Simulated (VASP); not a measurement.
Consider the following.

```xyz
8
Lattice="6.5585 0.0000 0.0000 0.0000 4.6375 0.0000 0.0000 0.0000 24.4567" Properties=species:S:1:pos:R:3 pbc="T T T"
In     6.2207     0.0000    15.3065
In     3.5272     2.3188    13.4670
In     0.2480     0.0000    10.9897
In     2.9415     2.3188     9.1502
Sb     1.8064     0.0000    13.4330
Sb     4.8419     2.3188    16.0946
Sb     1.5626     0.0000     8.3621
Sb     5.0856     2.3188    11.0237
```

Method: r2SCAN meta-GGA, VASP's PBE PAW potentials (set 64) (plane waves; VASP). Run with PREC = Normal, EDIFF = 1E-5, 400 eV cut-off, 3×5×1 Γ-centred mesh, Gaussian smearing of 0.050 eV, potentials In_d Sb.

Task: The ions are relaxed. What does this cell relax into?

Result: 
```xyz
8
Lattice="6.5585 0.0000 0.0000 0.0000 4.6375 0.0000 0.0000 0.0000 24.4567" Properties=species:S:1:pos:R:3 pbc="T T T"
In     6.2408     0.0000    15.1518
In     3.4657     2.3188    13.5310
In     0.1865     0.0000    10.9257
In     2.9616     2.3188     9.3049
Sb     1.8114     0.0000    13.3105
Sb     4.8783     2.3188    16.0107
Sb     1.5991     0.0000     8.4460
Sb     5.0906     2.3188    11.1461
```

The cell is a thin slab with vacuum, built from InSb (zinc blende): (110) face.
